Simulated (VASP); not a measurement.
Input:

```
CELL_PARAMETERS angstrom
     -1.62869     1.56144     3.80756
      1.62869    -1.56144     3.80756
      1.62869     1.56144    -3.80756
ATOMIC_POSITIONS crystal
  Si 0.66500 0.66500 0.00000
  Si 0.33500 0.33500 0.00000
  Mo 0.00000 0.01102 0.01102
```

All values below come from PBE GGA, VASP's PBE PAW potentials (set 64) (plane waves; VASP). Settings: 400 eV cut-off, 12×12×12 Γ-centred mesh, first-order Methfessel-Paxton smearing of 0.10 eV, potentials Si Mo_sv.

**Question.** Give the force on each atom (eV/Å).

**Answer.** 
```
atom      Fx     Fy      Fz
----  ------  -----  ------
Si1    0.201  0.000   0.115
Si2    0.201  0.000  -0.115
Mo3   -0.402  0.000   0.000
```

**Question.** Give the stress tensor in GPa (positive for a compressed cell).

**Answer.** 
```
 1.94   0.00   0.00
 0.00  14.40   0.00
 0.00   0.00  20.65
```
The pressure is its mean diagonal, 12.33 GPa.

The compound is MoSi2 in the MoSi2 type structure. The cell was not relaxed at this level.
